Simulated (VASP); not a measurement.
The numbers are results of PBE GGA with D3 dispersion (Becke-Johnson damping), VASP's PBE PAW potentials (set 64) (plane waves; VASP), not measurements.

VASP ran on this input.

**KPOINTS**
```
Automatic mesh
0
gamma
 5 5 1
0 0 0
```

**POSCAR**
```
Pd slab of MoS2/Pd
1
    5.4732800000     0.0000000000     0.0000000000
   -2.7366400000     4.7400000000     0.0000000000
    0.0000000000     0.0000000000    21.7376780000
Pd
16
Direct
  1.0000000000   1.0000000000   0.3428331635
  0.1666670000   0.3333330000   0.4479202967
  0.3333330000   0.1666670000   0.5520797033
  1.0000000000   1.0000000000   0.6571668365
  0.0000000000   0.5000000000   0.3428331635
  0.1666670000   0.8333330000   0.4479202967
  0.3333330000   0.6666670000   0.5520797033
  1.0000000000   0.5000000000   0.6571668365
  0.5000000000   1.0000000000   0.3428331635
  0.6666670000   0.3333330000   0.4479202967
  0.8333330000   0.1666670000   0.5520797033
  0.5000000000   1.0000000000   0.6571668365
  0.5000000000   0.5000000000   0.3428331635
  0.6666670000   0.8333330000   0.4479202967
  0.8333330000   0.6666670000   0.5520797033
  0.5000000000   0.5000000000   0.6571668365
```

### INCAR
```
SYSTEM  =  Pd slab of MoS2/Pd
PREC  =  Normal; ENCUT  =  350; LREAL  =  Auto
LASPH  =  .TRUE.; SYMPREC  =  1E-4
EDIFF  =  1E-6; NELM  =  100; NELMIN  =  4
ALGO  =  Normal; LMAXMIX  =  4
ISMEAR  =  1; SIGMA  =  0.1
GGA  =  PE; IVDW  =  12
LWAVE  =  .FALSE.; LCHARG  =  .FALSE.; LORBIT  =  11
LVHAR  =  .TRUE.
DIPOL  =  0.5 0.5 0.5
LDIPOL  =  .TRUE.; IDIPOL  =  3
```

POTCAR, in this order: Pd (PBE.64 set). Program: vasp_std. Read from the step before: WAVECAR.

What VASP printed:

OUTCAR:
```
 ion  position               nearest neighbor table
   1  0.000  0.000  0.343-   9 2.74   9 2.74  13 2.74   5 2.74   5 2.74  13 2.74  14 2.78   2 2.78
                             6 2.78
   2  0.167  0.333  0.448-  10 2.74  10 2.74  14 2.74   6 2.74   6 2.74  14 2.74   3 2.76  11 2.76
                             7 2.76  13 2.78   1 2.78   5 2.78
   3  0.333  0.167  0.552-  11 2.74  11 2.74  15 2.74   7 2.74   7 2.74  15 2.74   2 2.76  10 2.76
                             6 2.76   4 2.78  16 2.78  12 2.78
   4  0.000  0.000  0.657-  12 2.74  12 2.74  16 2.74   8 2.74   8 2.74  16 2.74   3 2.78  15 2.78
                            11 2.78
   5  0.000  0.500  0.343-  13 2.74  13 2.74   1 2.74   1 2.74   9 2.74   9 2.74  10 2.78   6 2.78
                             2 2.78
   6  0.167  0.833  0.448-  14 2.74  14 2.74   2 2.74   2 2.74  10 2.74  10 2.74   7 2.76  15 2.76
                             3 2.76   9 2.78   5 2.78   1 2.78
   7  0.333  0.667  0.552-  15 2.74  15 2.74   3 2.74   3 2.74  11 2.74  11 2.74   6 2.76  14 2.76
                             2 2.76   8 2.78  12 2.78  16 2.78
   8  0.000  0.500  0.657-  16 2.74  16 2.74   4 2.74   4 2.74  12 2.74  12 2.74   7 2.78  11 2.78
                            15 2.78
   9  0.500  0.000  0.343-   1 2.74   1 2.74  13 2.74  13 2.74   5 2.74   5 2.74   6 2.78  10 2.78
                            14 2.78
  10  0.667  0.333  0.448-   2 2.74   2 2.74  14 2.74  14 2.74   6 2.74   6 2.74  11 2.76   3 2.76
                            15 2.76   5 2.78   9 2.78  13 2.78
  11  0.833  0.167  0.552-   3 2.74   3 2.74  15 2.74  15 2.74   7 2.74   7 2.74  10 2.76   2 2.76
                            14 2.76  12 2.78   8 2.78   4 2.78
  12  0.500  0.000  0.657-   4 2.74   4 2.74  16 2.74  16 2.74   8 2.74   8 2.74  11 2.78   7 2.78
                             3 2.78
...
```

File OSZICAR:
```
       N       E                     dE             d eps       ncg     rms          rms(c)
DAV:   1    -0.792744866484E+02   -0.79274E+02   -0.16337E-04  1040   0.820E-02    0.101E-01
DAV:   2    -0.792773217269E+02   -0.28351E-02   -0.58077E-03  1080   0.536E-01    0.617E-01
DAV:   3    -0.792743137339E+02    0.30080E-02   -0.32342E-03  1080   0.452E-01    0.228E-02
DAV:   4    -0.792743781395E+02   -0.64406E-04   -0.13644E-04  1000   0.403E-02    0.799E-03
DAV:   5    -0.792743844395E+02   -0.63000E-05   -0.23909E-06   744   0.692E-03    0.358E-03
DAV:   6    -0.792743847215E+02   -0.28195E-06   -0.20112E-07   552   0.206E-03
   1 F= -.87303792E+02 E0= -.87287217E+02  d E =-.497254E-01
```

OUTCAR:
```
------------------------ aborting loop because EDIFF is reached ----------------------------------------
 Edisp (eV)   -8.02941
  FORCE on cell =-STRESS in cart. coord.  units (eV):
  Direction    XX          YY          ZZ          XY          YZ          ZX
  --------------------------------------------------------------------------------------
  Total      -8.62041    -8.62041    -1.54807     0.00000     0.00000    -0.00000
  in kB     -24.49060   -24.49060    -4.39806     0.00000     0.00000    -0.00000
  external pressure =      -17.79 kB  Pullay stress =        0.00 kB
  volume of cell :      563.95
      direct lattice vectors                 reciprocal lattice vectors
     5.473280000  0.000000000  0.000000000     0.182705800  0.105485232  0.000000000
    -2.736640000  4.740000000  0.000000000     0.000000000  0.210970464  0.000000000
     0.000000000  0.000000000 21.737678000     0.000000000  0.000000000  0.046003074
 POSITION                                       TOTAL-FORCE (eV/Angst)
 -----------------------------------------------------------------------------------
      0.00000      0.00000      7.45240         0.000000     -0.000000     -0.018690
      0.00000      1.58000      9.73675        -0.000000     -0.000000      0.026756
      1.36832      0.79000     12.00093        -0.000000      0.000000     -0.026756
      0.00000      0.00000     14.28528         0.000000      0.000000      0.018690
     -1.36832      2.37000      7.45240         0.000000     -0.000000     -0.018690
     -1.36832      3.95000      9.73675        -0.000000     -0.000000      0.026756
     -0.00000      3.16000     12.00093        -0.000000      0.000000     -0.026756
     -1.36832      2.37000     14.28528         0.000000      0.000000      0.018690
      2.73664      0.00000      7.45240         0.000000     -0.000000     -0.018690
      2.73664      1.58000      9.73675         0.000000      0.000000      0.026756
      4.10496      0.79000     12.00093         0.000000      0.000000     -0.026756
      2.73664      0.00000     14.28528         0.000000      0.000000      0.018690
      1.36832      2.37000      7.45240         0.000000     -0.000000     -0.018690
      1.36832      3.95000      9.73675        -0.000000     -0.000000      0.026756
      2.73664      3.16000     12.00093         0.000000      0.000000     -0.026756
      1.36832      2.37000     14.28528         0.000000      0.000000      0.018690
 -----------------------------------------------------------------------------------
    total drift:                                0.000000      0.000000      0.000000
  FREE ENERGIE OF THE ION-ELECTRON SYSTEM (eV)
  ---------------------------------------------------
  free  energy   TOTEN  =       -87.3037924868 eV

  energy  without entropy=      -87.2540670865  energy(sigma->0) =      -87.28721735

 total charge

# of ion       s       p       d       tot
------------------------------------------
    1        0.472   0.353   8.490   9.315
    2        0.482   0.473   8.469   9.424
    3        0.482   0.473   8.469   9.424
    4        0.472   0.353   8.490   9.315
    5        0.472   0.353   8.490   9.315
    6        0.482   0.473   8.469   9.424
    7        0.482   0.473   8.469   9.424
    8        0.472   0.353   8.490   9.315
    9        0.472   0.353   8.490   9.315
   10        0.482   0.473   8.469   9.424
   11        0.482   0.473   8.469   9.424
   12        0.472   0.353   8.490   9.315
   13        0.472   0.353   8.490   9.315
   14        0.482   0.473   8.469   9.424
   15        0.482   0.473   8.469   9.424
   16        0.472   0.353   8.490   9.315
--------------------------------------------------
tot          7.634   6.600 135.676 149.910
```
(Selected blocks of OUTCAR.)

The cell is a thin slab with vacuum, built from Pd (fcc) and strained in the plane to the shared cell of a MoS2/Pd contact, so the stress isn't that of a slab at Pd's own lattice constant. The run is without spin polarisation.
